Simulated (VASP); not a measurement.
# TcO2 (Fm-3m) in VASP: single point with PBEsol+U

Aim: the single point of TcO2 with PBEsol+U.

Program: VASP 6.6.1. These are calculated values, not measurements. Logs are shortened: lines on timing, memory, paths and dates and some standing lists are left out, and cuts for length are marked.

**1. The cell of the first run**

It takes space group Fm-3m (No. 225, cubic). The conventional cell has a = 4.901 Å, b = 4.901 Å, c = 4.901 Å, α = 90.00°, β = 90.00°, γ = 90.00°. Tc (site symmetry m-3m) has 8 O at 2.12 Å within 2.8 Å. O (site symmetry -43m) has 4 Tc at 2.12 Å and 6 O at 2.45 Å within 2.8 Å.

**2. Single point, PBEsol+U, collinear spin**

Contents of INCAR:

```
SYSTEM = TcO2
  PREC = Accurate
  ENCUT = 520
  EDIFF = 1E-6
  ISMEAR = 0
  SIGMA = 0.05
  LREAL = .FALSE.
  LASPH = .TRUE.
  NELM = 150
  ALGO = Normal
  ISIF = 2
  LWAVE = .FALSE.
  LCHARG = .TRUE.
  ISPIN = 2
  MAGMOM = 3 3 0 0 0 0
  LORBIT = 11
  LMAXMIX = 4
  LDAU = .TRUE.
  LDAUTYPE = 1
  LDAUL = 2 -1
  LDAUU = 5 0
  LDAUJ = 0.9 0
  LDAUPRINT = 1
  GGA = PS
  LELF = .TRUE.
  LVHAR = .TRUE.
  NBANDS = 38
```

Contents of KPOINTS:

```
regular mesh
0
G
  7 7 7
  0 0 0
```

Contents of POSCAR:

```
TcO2
1.0
    0.0000000000      2.4506882600      2.4506882600
    4.9013765200      2.4506882600      2.4506882600
    4.9013765200      4.9013765200      0.0000000000
Tc O
2 4
Direct
    0.0000000000      0.0000000000      0.0000000000
    0.0000000000      0.0000000000      0.5000000000
    0.2500000000      0.2500000000      0.0000000000
    0.7500000000      0.7500000000      0.0000000000
    0.2500000000      0.2500000000      0.5000000000
    0.7500000000      0.7500000000      0.5000000000
```

Potentials or basis: VASP PAW PBE potentials, release 64 (Tc_pv, O).

Command:

```sh
$ cat potpaw_PBE.64/Tc_pv/POTCAR potpaw_PBE.64/O/POTCAR > POTCAR
$ mpirun -np 1 vasp_std > vasp.out
```

OUTCAR:

```text
SYSTEM = TcO2
   PREC = Accurate
   ENCUT = 520
   EDIFF = 1E-6
   ISMEAR = 0
   LREAL = .FALSE.
   LASPH = .TRUE.
   NELM = 150
   ISIF = 2
   ISPIN = 2
   LORBIT = 11
   GGA = PS

 ion  position               nearest neighbor table
   1  0.000  0.000  0.000-   6 2.12   3 2.12   4 2.12   6 2.12   5 2.12   5 2.12   4 2.12   3 2.12

   2  0.000  0.000  0.500-   4 2.12   4 2.12   5 2.12   6 2.12   3 2.12   3 2.12   6 2.12   5 2.12

   3  0.250  0.250  0.000-   2 2.12   1 2.12   2 2.12   1 2.12
   4  0.750  0.750  0.000-   1 2.12   2 2.12   2 2.12   1 2.12
   5  0.250  0.250  0.500-   1 2.12   1 2.12   2 2.12   2 2.12
   6  0.750  0.750  0.500-   2 2.12   1 2.12   1 2.12   2 2.12

  LATTYP: Found a simple tetragonal cell.
 ALAT       =     3.4657965744
 C/A-ratio  =     1.4142135624

  Lattice vectors:

 A1 = (   0.0000000000,  -2.4506882600,   2.4506882600)
 A2 = (   0.0000000000,  -2.4506882600,  -2.4506882600)
 A3 = (   4.9013765200,   0.0000000000,   0.0000000000)

Analysis of symmetry for initial positions (statically):
=====================================================================
 Subroutine PRICEL returns following result:

  LATTYP: Found a face centered cubic cell.
 ALAT       =     4.9013765200
[... 12 lines left out ...]
 Subroutine GETGRP returns: Found 16 space group operations
 (whereof 16 operations were pure point group operations)
 out of a pool of 16 trial point group operations.

The static configuration has the point symmetry D_4h.

Analysis of symmetry for dynamics (positions and initial velocities):
=====================================================================
 Subroutine PRICEL returns following result:

  LATTYP: Found a face centered cubic cell.
 ALAT       =     4.9013765200
[... 12 lines left out ...]
 Subroutine GETGRP returns: Found 16 space group operations
 (whereof 16 operations were pure point group operations)
 out of a pool of 16 trial point group operations.

The dynamic configuration has the point symmetry D_4h.

Analysis of structural, dynamic, and magnetic symmetry:
=====================================================================
 Subroutine PRICEL returns following result:

  LATTYP: Found a face centered cubic cell.
 ALAT       =     4.9013765200
[... 12 lines left out ...]
 Subroutine GETGRP returns: Found 16 space group operations
 (whereof 16 operations were pure point group operations)
 out of a pool of 16 trial point group operations.

The overall configuration has the point symmetry D_4h.

 Subroutine INISYM returns: Found 16 space group operations
[... 205 lines left out ...]
  o =  0.9310  v =  0.0000  0.0000 -0.8660 -0.0000 -0.5000  0.0000  0.0000  0.0000  0.0000  0.0000      0.0000  0.0000  0.0000  0.0000  0.0000  0.0000  0.0000  0.0000  0.0000  0.0000
  o =  0.9313  v =  0.0000  0.0000  0.5000  0.0000 -0.8660  0.0000  0.0000  0.0000  0.0000  0.0000      0.0000  0.0000  0.0000  0.0000  0.0000  0.0000  0.0000  0.0000  0.0000  0.0000

 number of electron      50.0000010 magnetization       5.9996968

 Free energy of the ion-electron system (eV)
  ---------------------------------------------------
  ext. energy  EPLUGINS =         0.00000000
  ---------------------------------------------------
  free energy    TOTEN  =       -42.19092527 eV

  energy without entropy =      -42.18901820  energy(sigma->0) =      -42.18997173

 E-fermi :  10.0887     XC(G=0): -12.7747

 val. band max:       10.0577474333   @ k =  -0.1429   0.2857   0.2857
 cond. band min:      10.0986390872   @ k =   0.4286   0.2857   0.0000
 fundamental gap:      0.0408916539
 Fermi energy:        10.0887006491

 spin component 1

 k-point     1 :       0.0000    0.0000    0.0000
  band No.  band energies     occupation
      1     -32.4578      1.00000
      2     -32.3481      1.00000
      3     -32.3481      1.00000
      4     -32.2949      1.00000
      5     -32.2949      1.00000
      6     -32.2949      1.00000
[... 1913 lines left out ...]
     36      21.6438      0.00000
     37      22.9046      0.00000

 [... further k-points ...]

 [bands above 37 left out]

------------------------ aborting loop because EDIFF is reached ----------------------------------------

  FORCE on cell =-STRESS in cart. coord.  units (eV):
  Direction    XX          YY          ZZ          XY          YZ          ZX
  --------------------------------------------------------------------------------------
  -------------------------------------------------------------------------------------
  Total        5.3362143      5.2528262      5.2528262      0.0000000      0.0000000     -0.0000000
  in kB      145.2177295    142.9484366    142.9484366      0.0000000      0.0000000     -0.0000000
  external PRESSURE =     143.7048676 kB  Pullay stress =       0.0000000 kB

 VOLUME and BASIS-vectors are now :
 -----------------------------------------------------------------------------
  energy-cutoff  :      520.00
  volume of cell :       58.87
      direct lattice vectors                 reciprocal lattice vectors
     0.000000000  2.450688260  2.450688260    -0.204024318  0.204024318  0.204024318
     4.901376520  2.450688260  2.450688260     0.204024318 -0.204024318  0.204024318
     4.901376520  4.901376520  0.000000000     0.000000000  0.204024318 -0.204024318

 POSITION                                       TOTAL-FORCE (eV/Angst)
 -----------------------------------------------------------------------------------
      0.00000      0.00000      0.00000        -0.000000      0.000000     -0.000000
      2.45069      2.45069      0.00000         0.000000      0.000000     -0.000000
      1.22534      1.22534      1.22534        -0.000000     -0.000000      0.000000
      3.67603      3.67603      3.67603         0.000000     -0.000000     -0.000000
      3.67603      3.67603      1.22534         0.000000     -0.000000     -0.000000
      6.12672      6.12672      3.67603         0.000000      0.000000      0.000000
 -----------------------------------------------------------------------------------
    total drift:                                0.000000      0.000000      0.000000

  FREE ENERGIE OF THE ION-ELECTRON SYSTEM (eV)
  ---------------------------------------------------
  free  energy   TOTEN  =       -42.1909252674 eV

  energy  without entropy=      -42.1890182023  energy(sigma->0) =      -42.18997173

 total charge

# of ion       s       p       d       tot
------------------------------------------
    1        0.352   6.499   4.707  11.559
    2        0.352   6.499   4.707  11.559
    3        1.588   3.433   0.000   5.021
    4        1.588   3.433   0.000   5.021
    5        1.588   3.433   0.000   5.021
    6        1.588   3.433   0.000   5.021
--------------------------------------------------
tot          7.055  26.730   9.415  43.200

 magnetization (x)

# of ion       s       p       d       tot
------------------------------------------
    1        0.033   0.056   2.915   3.004
    2        0.033   0.056   2.915   3.004
    3        0.025  -0.062   0.000  -0.037
    4        0.025  -0.062   0.000  -0.037
    5        0.025  -0.062   0.000  -0.037
    6        0.025  -0.062   0.000  -0.037
--------------------------------------------------
tot          0.166  -0.134   5.830   5.861
```

stdout:

```text
POSCAR found type information on POSCAR TcO
 POSCAR found :  2 types and       6 ions
 scaLAPACK will be used
 -----------------------------------------------------------------------------
|                                                                             |
|                                                                             |
|     You enforced a specific xc type in the INCAR file but a different       |
|     I HOPE YOU KNOW WHAT YOU ARE DOING!                                     |
|                                                                             |
 -----------------------------------------------------------------------------

 LDA part: xc-table for (Slater+PW92), standard interpolation
 POSCAR, INCAR and KPOINTS ok, starting setup
 FFT: planning ... GRIDC
 FFT: planning ... GRID_SOFT
 FFT: planning ... GRID
 WAVECAR not read
 entering main loop
```

It took 3 min on 1 thread of Intel Xeon Platinum 8559C (Emerald Rapids), shared host; peak memory 0.35 GiB.

Results:

```yaml
Free_energy: -42.1909 eV
Pressure: 14.4 GPa
Band_gap_on_the_k_mesh: zero (filled and empty bands overlap)
Net_moment: 6.00 μB per cell
Site_moments: Tc +3.00; O -0.04 μB
Valence_electrons_inside_the_program's_atomic_spheres: Tc 11.56; O 5.02
```

Eigenvalues of the final occupation matrices:
| site | spin | trace | eigenvalues |
| --- | --- | --- | --- |
| site 1 d | 1 | 3.84 | 0.66 0.66 0.66 0.93 0.93 |
| site 1 d | 2 | 0.91 | 0.06 0.06 0.26 0.26 0.26 |
| site 2 d | 1 | 3.84 | 0.66 0.66 0.66 0.93 0.93 |
| site 2 d | 2 | 0.91 | 0.06 0.06 0.26 0.26 0.26 |

Caveat: the cell stands under pressure; the PAW data sets were made with another functional, which shifts forces and pressure a little.
